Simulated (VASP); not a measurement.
Here is a VASP 6.6.1 calculation.

The input POSCAR:

```
Hg2SeO
1.0
    1.9027849804      1.0985734206      6.4605908033
   -1.9027849804      1.0985734206      6.4605908033
    0.0000000000     -2.1971468413      6.4605908033
O Se Hg
1 1 2
Direct
   -0.0037477411     -0.0037477411     -0.0037477411
    0.5074511314      0.5074511314      0.5074511314
    0.6388985105      0.6388985105      0.6388985105
    0.1073980990      0.1073980990      0.1073980990
```

The input INCAR.step1:

```
SYSTEM = Hg2SeO
  ALGO = Normal
  EDIFF = 1E-4
  ENCUT = 520
  GGA = PE
  ISMEAR = -1
  LASPH = .TRUE.
  LCHARG = .FALSE.
  LREAL = .FALSE.
  LWAVE = .TRUE.
  NBANDS = 26
  NELM = 100
  PREC = Accurate
  SIGMA = 0.02
```

File INCAR.step2:

```
SYSTEM = Hg2SeO
  ALGO = Normal
  EDIFF = 1E-6
  ENCUT = 520
  ISIF = 2
  ISMEAR = -1
  ISTART = 1
  LASPH = .TRUE.
  LCHARG = .TRUE.
  LELF = .TRUE.
  LMIXTAU = .TRUE.
  LREAL = .FALSE.
  LVHAR = .TRUE.
  LWAVE = .FALSE.
  METAGGA = R2SCAN
  NBANDS = 26
  NELM = 100
  PREC = Accurate
  SIGMA = 0.02
```

The input KPOINTS:

```
k-points
0
G
  8 8 8
  0 0 0
```

Potentials or basis: VASP PAW PBE potentials, release 64 (O, Se, Hg).

Command:

```bash
$ cat potpaw_PBE.64/O/POTCAR potpaw_PBE.64/Se/POTCAR potpaw_PBE.64/Hg/POTCAR > POTCAR
$ cp INCAR.step1 INCAR
$ mpirun -np 1 vasp_std > vasp.out
$ cp INCAR.step2 INCAR
$ mpirun -np 1 vasp_std > vasp.out
```

Estimate the largest force.

0.097 eV/Å.

Predict the pressure.

12.0 GPa.

Forces in eV/Å, atoms in the order of the input:
```
O    0.000  0.000 -0.075
Se   0.000  0.000  0.011
Hg   0.000  0.000 -0.033
Hg   0.000  0.000  0.097
```

Caveat: the PAW data sets were made with another functional, which shifts forces and pressure a little. The run has no spin-orbit coupling, so splittings on Hg are missing.

Run time: the r2SCAN single point behind this (4 atoms in its input) took 24 min (wall time) on one MPI rank of Intel Xeon Platinum 8259CL (Skylake/Cascade Lake). The host was shared, so the time is rough.
